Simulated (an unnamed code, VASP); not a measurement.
# Cross-check of PtS2 between VASP and the unnamed code, part 3 of 3

One calculation is typed for both programs; each brings its own data sets. How far apart do they land? The cell is generated by rule, not measured, and may not be a known phase. The cell is taken from a series of runs on this material, whose earlier steps may have relaxed, scaled, displaced or heated it; both programs get it as it stands.

VASP 6.6.1 and the unnamed code.

So far: Starting point; the unnamed code: zone-centre phonons, PBE; VASP: zone-centre phonons, PBE.

## (3) VASP: zone-centre phonons, PBE (continued)

Level of this step: PBE; plane waves and PAW (Pt, S); invented cell (VASP).

Numbers of over 12 decimals in the logs are rounded to 6 here.

OUTCAR, selected parts (step 3):

```text
ion  position               nearest neighbor table
   1  0.000  0.000  0.000-   3 2.39   4 2.39   5 2.41   6 2.41   5 2.41   6 2.41
   2  0.500  0.500  0.500-   5 2.39   6 2.39   3 2.41   4 2.41   3 2.41   4 2.41
   3  0.310  0.310  0.000-   1 2.39   2 2.41   2 2.41
   4  0.690  0.690  0.000-   1 2.39   2 2.41   2 2.41
   5  0.810  0.190  0.500-   2 2.39   1 2.41   1 2.41
   6  0.190  0.810  0.500-   2 2.39   1 2.41   1 2.41

  LATTYP: Found a simple tetragonal cell.
 ALAT       =     5.4509941254
 C/A-ratio  =     0.7009609729

 Subroutine GETGRP returns: Found 16 space group operations
 (whereof  8 operations were pure point group operations)

The static configuration has the point symmetry D_2h.
 The point group associated with its full space group is D_4h.

 Found     50 irreducible k-points:

   k-points           NKPTS =     50   k-points in BZ     NKDIM =     50   number of bands    NBANDS=     28

   dimension x,y,z NGX =    40 NGY =   40 NGZ =   28
   dimension x,y,z NGXF=    80 NGYF=   80 NGZF=   56

   ENCUT  =  500.0 eV  36.75 Ry    6.06 a.u.   9.94  9.94  6.97*2*pi/ulx,y,z

   NELECT =      44.0000    total number of electrons

 k-points in reciprocal lattice and weights: Automatic mesh
   0.00000000  0.00000000  0.00000000       0.003
   0.16666667  0.00000000  0.00000000       0.014
   0.33333333  0.00000000  0.00000000       0.014
   0.50000000  0.00000000  0.00000000       0.007
   0.16666667  0.16666667  0.00000000       0.014
   0.33333333  0.16666667  0.00000000       0.028
   0.50000000  0.16666667  0.00000000       0.014
   0.33333333  0.33333333  0.00000000       0.014
   0.50000000  0.33333333  0.00000000       0.014
[...]
0.50000000  0.33333333  0.50000000       0.014
   0.50000000  0.50000000  0.50000000       0.003

 average (electrostatic) potential at core
       1 -68.9667       2 -68.9667       3 -85.9175       4 -85.9175       5 -85.9175
       6 -85.9175

[...]
2.72550      2.72550      1.91047         0.000000      0.000000      0.000000
      1.68965      1.68965      0.00000         0.005343      0.005343      0.000000
      3.76135      3.76135      0.00000        -0.005343     -0.005343      0.000000
      4.41515      1.03585      1.91047         0.005343     -0.005343      0.000000
      1.03585      4.41515      1.91047        -0.005343      0.005343      0.000000
 -----------------------------------------------------------------------------------
    total drift:                               -0.000000      0.000000     -0.000000

 Eigenvectors and eigenvalues of the dynamical matrix
 ----------------------------------------------------

   1 f  =   11.881902 THz    74.656190 2PiTHz  396.337576 cm-1    49.139575 meV
             X         Y         Z           dx          dy          dz
      0.000000  0.000000  0.000000     0.000000   -0.000000    0.000000
      2.725497  2.725497  1.910467     0.000000   -0.000000    0.000000
      1.689649  1.689649  0.000000    -0.353553   -0.353553   -0.000000
      3.761345  3.761345  0.000000     0.353553    0.353553   -0.000000
      4.415146  1.035848  1.910467     0.353553   -0.353553   -0.000000
      1.035848  4.415146  1.910467    -0.353553    0.353553   -0.000000

   2 f  =   10.665653 THz    67.014274 2PiTHz  355.767887 cm-1    44.109576 meV
             X         Y         Z           dx          dy          dz
      0.000000  0.000000  0.000000    -0.000000    0.000000   -0.196806
      2.725497  2.725497  1.910467    -0.000000    0.000000    0.196806
      1.689649  1.689649  0.000000    -0.000000   -0.000000   -0.480243
      3.761345  3.761345  0.000000     0.000000    0.000000   -0.480243
      4.415146  1.035848  1.910467     0.000000   -0.000000    0.480243
      1.035848  4.415146  1.910467     0.000000   -0.000000    0.480243

   3 f  =   10.083350 THz    63.355554 2PiTHz  336.344340 cm-1    41.701365 meV
             X         Y         Z           dx          dy          dz
      0.000000  0.000000  0.000000    -0.000000   -0.000000    0.000000
      2.725497  2.725497  1.910467    -0.000000   -0.000000    0.000000
      1.689649  1.689649  0.000000     0.353553    0.353553    0.000000
      3.761345  3.761345  0.000000    -0.353553   -0.353553   -0.000000
      4.415146  1.035848  1.910467     0.353553   -0.353553   -0.000000
      1.035848  4.415146  1.910467    -0.353553    0.353553    0.000000

   4 f  =    9.956781 THz    62.560298 2PiTHz  332.122451 cm-1    41.177917 meV
             X         Y         Z           dx          dy          dz
      0.000000  0.000000  0.000000     0.217598   -0.027105    0.000000
      2.725497  2.725497  1.910467     0.232518    0.086317    0.000000
      1.689649  1.689649  0.000000    -0.327151   -0.413002   -0.000000
      3.761345  3.761345  0.000000    -0.327151   -0.413002   -0.000000
      4.415146  1.035848  1.910467    -0.228100    0.339959   -0.000000
      1.035848  4.415146  1.910467    -0.228100    0.339959   -0.000000

   5 f  =    9.956781 THz    62.560298 2PiTHz  332.122451 cm-1    41.177917 meV
             X         Y         Z           dx          dy          dz
      0.000000  0.000000  0.000000    -0.086317    0.232518   -0.000000
      2.725497  2.725497  1.910467     0.027105    0.217598   -0.000000
      1.689649  1.689649  0.000000    -0.339959   -0.228100    0.000000
      3.761345  3.761345  0.000000    -0.339959   -0.228100    0.000000
      4.415146  1.035848  1.910467     0.413002   -0.327151    0.000000
      1.035848  4.415146  1.910467     0.413002   -0.327151    0.000000

   6 f  =    9.675523 THz    60.793105 2PiTHz  322.740713 cm-1    40.014731 meV
             X         Y         Z           dx          dy          dz
      0.000000  0.000000  0.000000    -0.000000    0.000000    0.351793
      2.725497  2.725497  1.910467    -0.000000    0.000000    0.351793
      1.689649  1.689649  0.000000    -0.000000   -0.000000   -0.433729
      3.761345  3.761345  0.000000    -0.000000    0.000000   -0.433729
      4.415146  1.035848  1.910467     0.000000   -0.000000   -0.433729
      1.035848  4.415146  1.910467     0.000000   -0.000000   -0.433729

   7 f  =    8.386052 THz    52.691121 2PiTHz  279.728598 cm-1    34.681910 meV
             X         Y         Z           dx          dy          dz
      0.000000  0.000000  0.000000    -0.000000    0.000000    0.000000
      2.725497  2.725497  1.910467     0.000000    0.000000    0.000000
      1.689649  1.689649  0.000000    -0.000000    0.000000    0.707103
      3.761345  3.761345  0.000000     0.000000   -0.000000   -0.707103
      4.415146  1.035848  1.910467    -0.000000   -0.000000    0.002343
      1.035848  4.415146  1.910467     0.000000   -0.000000   -0.002343

   8 f  =    8.386052 THz    52.691121 2PiTHz  279.728598 cm-1    34.681910 meV
             X         Y         Z           dx          dy          dz
      0.000000  0.000000  0.000000     0.000000   -0.000000   -0.000000
      2.725497  2.725497  1.910467     0.000000   -0.000000   -0.000000
      1.689649  1.689649  0.000000     0.000000    0.000000   -0.002343
      3.761345  3.761345  0.000000     0.000000   -0.000000    0.002343
      4.415146  1.035848  1.910467    -0.000000    0.000000    0.707103
      1.035848  4.415146  1.910467    -0.000000    0.000000   -0.707103

   9 f  =    3.436690 THz    21.593361 2PiTHz  114.635643 cm-1    14.213002 meV
             X         Y         Z           dx          dy          dz
      0.000000  0.000000  0.000000    -0.316367   -0.584064    0.000000
      2.725497  2.725497  1.910467     0.373255    0.616735   -0.000000
      1.689649  1.689649  0.000000     0.011295    0.059256   -0.000000
      3.761345  3.761345  0.000000     0.011295    0.059256   -0.000000
      4.415146  1.035848  1.910467    -0.079145   -0.098222    0.000000
      1.035848  4.415146  1.910467    -0.079145   -0.098222    0.000000

  10 f  =    3.436690 THz    21.593361 2PiTHz  114.635643 cm-1    14.213002 meV
             X         Y         Z           dx          dy          dz
      0.000000  0.000000  0.000000     0.616735   -0.373255    0.000000
      2.725497  2.725497  1.910467    -0.584064    0.316367    0.000000
      1.689649  1.689649  0.000000    -0.098222    0.079145    0.000000
      3.761345  3.761345  0.000000    -0.098222    0.079145   -0.000000
      4.415146  1.035848  1.910467     0.059256   -0.011295    0.000000
      1.035848  4.415146  1.910467     0.059256   -0.011295    0.000000

  11 f  =    2.773669 THz    17.427477 2PiTHz   92.519643 cm-1    11.470969 meV
             X         Y         Z           dx          dy          dz
      0.000000  0.000000  0.000000     0.000000   -0.000000    0.679167
      2.725497  2.725497  1.910467    -0.000000   -0.000000   -0.679167
      1.689649  1.689649  0.000000     0.000000   -0.000000   -0.139163
      3.761345  3.761345  0.000000    -0.000000   -0.000000   -0.139163
      4.415146  1.035848  1.910467    -0.000000   -0.000000    0.139163
      1.035848  4.415146  1.910467    -0.000000   -0.000000    0.139163

  12 f  =    0.011755 THz     0.073860 2PiTHz    0.392109 cm-1     0.048615 meV
             X         Y         Z           dx          dy          dz
      0.000000  0.000000  0.000000     0.608154   -0.073033    0.000000
      2.725497  2.725497  1.910467     0.608285   -0.074113    0.000000
      1.689649  1.689649  0.000000     0.247969   -0.030994    0.000000
      3.761345  3.761345  0.000000     0.247969   -0.030994    0.000000
      4.415146  1.035848  1.910467     0.247724   -0.028967    0.000000
      1.035848  4.415146  1.910467     0.247724   -0.028967    0.000000

  13 f  =    0.011755 THz     0.073860 2PiTHz    0.392109 cm-1     0.048615 meV
             X         Y         Z           dx          dy          dz
      0.000000  0.000000  0.000000     0.074113    0.608285   -0.000000
      2.725497  2.725497  1.910467     0.073033    0.608154   -0.000000
      1.689649  1.689649  0.000000     0.028967    0.247724   -0.000000
      3.761345  3.761345  0.000000     0.028967    0.247724   -0.000000
      4.415146  1.035848  1.910467     0.030994    0.247969   -0.000000
      1.035848  4.415146  1.910467     0.030994    0.247969   -0.000000
    [... 43 further lines ...]
      4.415146  1.035848  1.910467     0.353553    0.353553    0.000000
      1.035848  4.415146  1.910467    -0.353553   -0.353553   -0.000000

 ELASTIC MODULI CONTR FROM IONIC RELAXATION (kBar)
 Direction    XX          YY          ZZ          XY          YZ          ZX
 --------------------------------------------------------------------------------
 XX          -0.7143     -0.7143     13.3293      0.0000      0.0000      0.0000
 YY          -0.7143     -0.7143     13.3293     -0.0000     -0.0000      0.0000
 ZZ          13.3293     13.3293   -248.7429      0.0000     -0.0000     -0.0000
 XY           0.0000     -0.0000      0.0000     -2.1701     -0.0000      0.0000
 YZ           0.0000     -0.0000     -0.0000     -0.0000   -193.4097     -0.0000
 ZX           0.0000      0.0000     -0.0000      0.0000     -0.0000   -221.4374
 --------------------------------------------------------------------------------
```

## (4) Comparison

Known differences besides the potentials themselves: the data sets hold 60 valence electrons in the unnamed code (on its default PAW (the set named soft_2) files) and 44 in VASP; the cutoff is 420 eV in the unnamed code and 500 eV in VASP. Total energies have different zeros and are not compared.

The two programs side by side:

```
                                                   quantity  unnamed   VASP  difference
     optical mode 1 (imaginary, printed as negative) (cm⁻¹)  -158.7  -158.9        +0.2
     optical mode 2 (imaginary, printed as negative) (cm⁻¹)  -154.1  -150.8        -3.2
optical mode 3 to 4 (imaginary, printed as negative) (cm⁻¹)  -151.4  -150.6        -0.8
                                      optical mode 5 (cm⁻¹)    92.8    92.5     +0.36 %
                                 optical mode 6 to 7 (cm⁻¹)   114.1   114.6     -0.47 %
                                 optical mode 8 to 9 (cm⁻¹)   280.3   279.7     +0.21 %
                                     optical mode 10 (cm⁻¹)   323.5   322.7     +0.24 %
                               optical mode 11 to 12 (cm⁻¹)   333.3   332.1     +0.36 %
                                     optical mode 13 (cm⁻¹)   338.4   336.3     +0.63 %
                                     optical mode 14 (cm⁻¹)   355.6   355.8     -0.04 %
                                     optical mode 15 (cm⁻¹)   394.9   396.3     -0.36 %
```

Modes are paired by rising frequency, not by their patterns, so a pair may set unlike modes beside each other; they are those without the splitting of longitudinal modes.

## (5) Outcome

| Quantity | Value |
| --- | --- |
| r.m.s. difference of the optical zone-centre modes, each program's sorted by frequency (zone-centre phonons, PBE) | 1.2 cm⁻¹ |
| difference in optical mode 13 (zone-centre phonons, PBE) | +0.6 % |

The r.m.s. difference of the optical zone-centre modes, each program's sorted by frequency is 1.2 cm⁻¹ (zone-centre phonons, PBE). The data sets hold unlike numbers of valence electrons (60 in the unnamed code and 44 in VASP), so part of the differences may come from the potentials. Among the rows given in per cent, the largest difference of the zone-centre phonons, PBE pair is in optical mode 13, +0.6 %. Such differences can come from data sets, numerical settings and the points named under the comparisons, not from the functional's error against experiment.

Wall times of the underlying runs (DFPT phonons, PBE, PtS2, 6 atoms, k-mesh 6×6×8), on shared hosts:

| program | cutoff | hardware | wall time |
| --- | --- | --- | --- |
| VASP | 500 eV | 2 MPI ranks of Intel Xeon Platinum 8488C (Sapphire Rapids) | not given |
| unnamed code | 420 eV | 8 threads of Arm Neoverse V2 | 24 s |

[Lines on the potential files, build, host, timing and source positions are cut from VASP's logs without a mark.]

[Logs are printed without paths, hosts, clocks, repeated set-up lines and the standing remarks that a program may print on its own settings, such as how far it seeks lower states.]

[Hosts, paths, dates, database ids (printed as entryN), source tags and the programs' standing remarks are cut or masked in the printed files.]

[VASP runs that did not converge can be left out without a line of their own.]
